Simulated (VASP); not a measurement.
Input:

```yaml
crystal:
  lattice:
    - [0.00000, 2.61163, 2.61163]
    - [2.61163, 0.00000, 2.61163]
    - [2.61163, 2.61163, 0.00000]
  atoms:
    - { symbol: Mg, position: [0.01436, 0.98564, 0.98564] }
    - { symbol: S, position: [0.50000, 0.50000, 0.50000] }
```

Method: PBE GGA, VASP's PBE PAW potentials (set 64) (plane waves; VASP). Numerical set-up: 480 eV cut-off, 8×8×8 Γ-centred mesh, Gaussian smearing of 0.050 eV, potentials Mg S.

Which forces act on the atoms, in eV/Å?

```json
[
 {"atom": "Mg1", "Fx": "0.202", "Fy": "0.000", "Fz": "0.000"},
 {"atom": "S2", "Fx": "-0.202", "Fy": "0.000", "Fz": "0.000"}
]
```

Give the stress tensor in GPa (positive for a compressed cell).

```
 0.60   0.00   0.00
 0.00  -0.07   0.00
 0.00   0.00  -0.07
```
The pressure is its mean diagonal, 0.16 GPa.

The compound is MgS in the rock salt structure. This cell was strained or had an atom moved on purpose.
